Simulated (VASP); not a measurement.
Level of theory: PBEsol GGA, VASP's PBE PAW potentials (set 64) (plane waves; VASP 6.6.1).

VASP input:

INCAR:
```
ALGO=Normal
EDIFF=1E-6
EDIFFG=-0.02
ENCUT=400
GGA=PS
IBRION=2
ISIF=3
ISMEAR=0
LASPH=T
LCHARG=F
LMAXMIX=4
LREAL=F
LWAVE=F
NELM=100
NSW=60
PREC=Accurate
SIGMA=0.05
SYSTEM=PbI2
```

**KPOINTS**
```
K-points
0
G
  5 5 5
0 0 0
```

File POSCAR:
```
PbI2
1
    2.2785000000     1.3154930000     6.9790000000
   -2.2785000000     1.3154930000     6.9790000000
    0.0000000000    -2.6309850000     6.9790000000
Pb I
1 2
Direct
  0.0000000000   0.0000000000   0.0000000000
  0.2450000000   0.2450000000   0.2450000000
  0.7550000000   0.7550000000   0.7550000000
```

POTCAR, in this order: Pb_d I (PBE.64 set). Program: vasp_std.

What VASP printed:

File OSZICAR:
```
       N       E                     dE             d eps       ncg     rms          rms(c)
DAV:   1     0.213681091643E+03    0.21368E+03   -0.10338E+04   684   0.114E+03
DAV:   2     0.995132547885E+01   -0.20373E+03   -0.19882E+03   802   0.310E+02
DAV:   3    -0.891020528638E+01   -0.18862E+02   -0.18470E+02   852   0.100E+02
DAV:   4    -0.948555551315E+01   -0.57535E+00   -0.57498E+00   954   0.221E+01
DAV:   5    -0.949299920381E+01   -0.74437E-02   -0.74433E-02   826   0.221E+00    0.372E+00
DAV:   6    -0.933730687043E+01    0.15569E+00   -0.39056E-01   850   0.483E+00    0.243E+00
DAV:   7    -0.933051820284E+01    0.67887E-02   -0.15707E-01   830   0.221E+00    0.935E-01
DAV:   8    -0.933050555173E+01    0.12651E-04   -0.20830E-02   750   0.139E+00    0.223E-01
DAV:   9    -0.933056658269E+01   -0.61031E-04   -0.22057E-03   742   0.395E-01    0.893E-02
DAV:  10    -0.933061531126E+01   -0.48729E-04   -0.24219E-04   732   0.139E-01    0.240E-02
DAV:  11    -0.933062072973E+01   -0.54185E-05   -0.28103E-05   818   0.333E-02    0.118E-02
DAV:  12    -0.933062046207E+01    0.26766E-06   -0.69017E-06   762   0.182E-02
   1 F= -.93306205E+01 E0= -.93306205E+01  d E =-.933062E+01
       N       E                     dE             d eps       ncg     rms          rms(c)
DAV:   1    -0.933242659085E+01   -0.18059E-02   -0.60463E-02   812   0.284E+00    0.197E-01
DAV:   2    -0.933126512971E+01    0.11615E-02   -0.26074E-03   794   0.696E-01    0.901E-02
DAV:   3    -0.933092184761E+01    0.34328E-03   -0.11697E-03   858   0.450E-01    0.367E-02
DAV:   4    -0.933091471629E+01    0.71313E-05   -0.55018E-05   732   0.845E-02    0.193E-02
DAV:   5    -0.933091081022E+01    0.39061E-05   -0.12668E-05   928   0.437E-02    0.905E-03
DAV:   6    -0.933091098469E+01   -0.17448E-06   -0.12143E-06   350   0.110E-02
   2 F= -.93309110E+01 E0= -.93309110E+01  d E =-.290523E-03
       N       E                     dE             d eps       ncg     rms          rms(c)
DAV:   1    -0.933246675575E+01   -0.15559E-02   -0.56019E-02   812   0.273E+00    0.189E-01
DAV:   2    -0.933139668914E+01    0.10701E-02   -0.24005E-03   794   0.667E-01    0.866E-02
DAV:   3    -0.933107932717E+01    0.31736E-03   -0.10815E-03   858   0.432E-01    0.354E-02
DAV:   4    -0.933107289477E+01    0.64324E-05   -0.50681E-05   728   0.807E-02    0.189E-02
DAV:   5    -0.933106923335E+01    0.36614E-05   -0.11775E-05   916   0.422E-02    0.864E-03
DAV:   6    -0.933106940769E+01   -0.17433E-06   -0.11455E-06   350   0.107E-02
   3 F= -.93310694E+01 E0= -.93310694E+01  d E =-.448946E-03
       N       E                     dE             d eps       ncg     rms          rms(c)
DAV:   1    -0.933659544664E+01   -0.55262E-02   -0.22282E-01   812   0.545E+00    0.378E-01
DAV:   2    -0.933232833460E+01    0.42671E-02   -0.95151E-03   786   0.131E+00    0.173E-01
DAV:   3    -0.933106351588E+01    0.12648E-02   -0.43162E-03   858   0.854E-01    0.707E-02
DAV:   4    -0.933104111227E+01    0.22404E-04   -0.19090E-04   726   0.159E-01    0.379E-02
DAV:   5    -0.933102847307E+01    0.12639E-04   -0.47619E-05   916   0.856E-02    0.173E-02
DAV:   6    -0.933102919632E+01   -0.72324E-06   -0.51621E-06   702   0.217E-02
   4 F= -.93310292E+01 E0= -.93310292E+01  d E =-.408734E-03
       N       E                     dE             d eps       ncg     rms          rms(c)
DAV:   1    -0.933354311602E+01   -0.25146E-02   -0.96048E-02   812   0.355E+00    0.252E-01
DAV:   2    -0.933166554293E+01    0.18776E-02   -0.42037E-03   794   0.871E-01    0.115E-01
DAV:   3    -0.933111853847E+01    0.54700E-03   -0.18452E-03   858   0.558E-01    0.459E-02
DAV:   4    -0.933111206358E+01    0.64749E-05   -0.84480E-05   722   0.104E-01    0.244E-02
DAV:   5    -0.933110913884E+01    0.29247E-05   -0.19741E-05   916   0.542E-02    0.112E-02
DAV:   6    -0.933110939730E+01   -0.25845E-06   -0.19274E-06   474   0.135E-02
   5 F= -.93311094E+01 E0= -.93311094E+01  d E =-.488935E-03
       N       E                     dE             d eps       ncg     rms          rms(c)
DAV:   1    -0.933163582909E+01   -0.52669E-03   -0.21895E-02   684   0.108E+00    0.102E-01
DAV:   2    -0.933142639385E+01    0.20944E-03   -0.80407E-04   802   0.309E-01    0.547E-02
DAV:   3    -0.933132650599E+01    0.99888E-04   -0.14327E-04   946   0.134E-01    0.261E-02
DAV:   4    -0.933131173087E+01    0.14775E-04   -0.35705E-05   940   0.724E-02    0.670E-03
DAV:   5    -0.933131183102E+01   -0.10015E-06   -0.35565E-06   706   0.181E-02
   6 F= -.93313118E+01 E0= -.93313118E+01  d E =-.202434E-03
       N       E                     dE             d eps       ncg     rms          rms(c)
DAV:   1    -0.933464195806E+01   -0.33302E-02   -0.19736E-01   684   0.323E+00    0.304E-01
DAV:   2    -0.933275670751E+01    0.18853E-02   -0.72271E-03   746   0.823E-01    0.165E-01
DAV:   3    -0.933186954773E+01    0.88716E-03   -0.13519E-03   946   0.364E-01    0.795E-02
DAV:   4    -0.933173046842E+01    0.13908E-03   -0.29083E-04   972   0.209E-01    0.205E-02
DAV:   5    -0.933173051137E+01   -0.42947E-07   -0.35113E-05  1044   0.582E-02    0.105E-02
DAV:   6    -0.933173109776E+01   -0.58639E-06   -0.13270E-06   382   0.119E-02
   7 F= -.93317311E+01 E0= -.93317311E+01  d E =-.621700E-03
       N       E                     dE             d eps       ncg     rms          rms(c)
DAV:   1    -0.934344155044E+01   -0.11711E-01   -0.78851E-01   684   0.646E+00    0.609E-01
DAV:   2    -0.933581895118E+01    0.76226E-02   -0.28903E-02   746   0.153E+00    0.330E-01
DAV:   3    -0.933228778418E+01    0.35312E-02   -0.52990E-03   946   0.647E-01    0.160E-01
DAV:   4    -0.933169713286E+01    0.59065E-03   -0.10629E-03   982   0.398E-01    0.414E-02
DAV:   5    -0.933169561867E+01    0.15142E-05   -0.14598E-04  1042   0.119E-01    0.215E-02
DAV:   6    -0.933169777257E+01   -0.21539E-05   -0.68803E-06   718   0.263E-02    0.791E-03
DAV:   7    -0.933169936068E+01   -0.15881E-05   -0.20831E-06   568   0.131E-02    0.327E-03
DAV:   8    -0.933169936348E+01   -0.28044E-08   -0.21192E-07   350   0.553E-03
   8 F= -.93316994E+01 E0= -.93316994E+01  d E =-.589966E-03
       N       E                     dE             d eps       ncg     rms          rms(c)
DAV:   1    -0.933566516567E+01   -0.39658E-02   -0.25494E-01   686   0.371E+00    0.343E-01
DAV:   2    -0.933321931256E+01    0.24459E-02   -0.91654E-03   770   0.867E-01    0.187E-01
DAV:   3    -0.933205561779E+01    0.11637E-02   -0.17400E-03   914   0.390E-01    0.897E-02
DAV:   4    -0.933187756404E+01    0.17805E-03   -0.36350E-04   976   0.222E-01    0.243E-02
DAV:   5    -0.933187589636E+01    0.16677E-05   -0.44254E-05  1042   0.664E-02    0.119E-02
DAV:   6    -0.933187656504E+01   -0.66868E-06   -0.20991E-06   542   0.154E-02
   9 F= -.93318766E+01 E0= -.93318766E+01  d E =-.767168E-03
```

OUTCAR:
```
------------------------ aborting loop because EDIFF is reached ----------------------------------------
  FORCE on cell =-STRESS in cart. coord.  units (eV):
  Direction    XX          YY          ZZ          XY          YZ          ZX
  --------------------------------------------------------------------------------------
  Total        0.0324524      0.0324524      0.0222282      0.0000000      0.0000000      0.0000000
  in kB        0.4126438      0.4126439      0.2826394      0.0000000      0.0000000      0.0000000
  external PRESSURE =       0.3693090 kB  Pullay stress =       0.0000000 kB
  volume of cell :      126.00
      direct lattice vectors                 reciprocal lattice vectors
     2.266599156  1.308622046  7.080143724     0.220594806  0.127360463  0.047080018
    -2.266599156  1.308622046  7.080143724    -0.220594806  0.127360463  0.047080018
     0.000000000 -2.617243084  7.080143721     0.000000000 -0.254720926  0.047080036
 POSITION                                       TOTAL-FORCE (eV/Angst)
 -----------------------------------------------------------------------------------
      0.00000      0.00000      0.00000         0.000000      0.000000     -0.000000
      0.00000      0.00000      5.21120         0.000000      0.000000      0.015813
      0.00000      0.00000     16.02923        -0.000000     -0.000000     -0.015813
 -----------------------------------------------------------------------------------
    total drift:                               -0.000000      0.000000     -0.000000
  FREE ENERGIE OF THE ION-ELECTRON SYSTEM (eV)
  ---------------------------------------------------
  free  energy   TOTEN  =        -9.3318765650 eV

  energy  without entropy=       -9.3318765650  energy(sigma->0) =       -9.33187657

 reached required accuracy - stopping structural energy minimisation
```
(Selected blocks of OUTCAR.)

### CONTCAR
```
PbI2
   1.00000000000000
     2.2665991560143715    1.3086220463641842    7.0801437241873719
    -2.2665991560143715    1.3086220463641842    7.0801437241873719
     0.0000000000000000   -2.6172430835195644    7.0801437214614777
  Pb              I
     1     2
Direct
     0.0000000000000000    0.0000000000000000    0.0000000000000000
     0.2453434153168132    0.2453434153168132    0.2453434153169037
     0.7546565846831869    0.7546565846831869    0.7546565846830965
```

### OUTCAR
```
 val. band max:        2.4952188793   @ k =   0.4000   0.4000   0.4000

 cond. band min:       4.7144429788   @ k =   0.4000   0.4000   0.4000


 Fermi energy:         2.7108468408

 k-point     1 :       0.0000    0.0000    0.0000
  band No.  band energies     occupation
      1     -13.5295      2.00000
      2     -13.5295      2.00000
      3     -13.5125      2.00000
      4     -13.5049      2.00000
      5     -13.5049      2.00000
      6      -9.7391      2.00000
      7      -9.0078      2.00000
      8      -4.4379      2.00000
      9       1.3334      2.00000
     10       1.5352      2.00000
     11       1.5352      2.00000
     12       1.6226      2.00000
     13       1.6226      2.00000
     14       1.7039      2.00000
     15       4.9003      0.00000
     16       5.7341      0.00000
     17       5.7341      0.00000
     18       8.6615      0.00000

 k-point     2 :       0.2000   -0.0000    0.0000
  band No.  band energies     occupation
      1     -13.5442      2.00000
      2     -13.5251      2.00000
      3     -13.5100      2.00000
      4     -13.5057      2.00000
      5     -13.5025      2.00000
      6      -9.5552      2.00000
      7      -8.9337      2.00000
      8      -4.5415      2.00000
      9       0.1541      2.00000
     10       0.6694      2.00000
     11       1.1267      2.00000
     12       1.5993      2.00000
     13       1.6810      2.00000
     14       2.3463      2.00000
     15       5.3697      0.00000
     16       5.9320      0.00000
     17       6.1211      0.00000
     18       8.9094      0.00000

 k-point     3 :       0.4000   -0.0000    0.0000
  band No.  band energies     occupation
      1     -13.5696      2.00000
      2     -13.5221      2.00000
      3     -13.5139      2.00000
      4     -13.4974      2.00000
      5     -13.4941      2.00000
      6      -9.1452      2.00000
      7      -8.8777      2.00000
      8      -4.8529      2.00000
      9      -0.4955      2.00000
...
```

Unless said otherwise, spin-orbit coupling is left out, though it shifts the bands of the heavy elements here.

The structure comes from a measured PbI2 entry (R-3m) of the Crystallography Open Database, whose conditions weren't checked. This run relaxes it. Symmetry was kept, so distortions that lower it aren't found. The start is the result of an earlier pass.
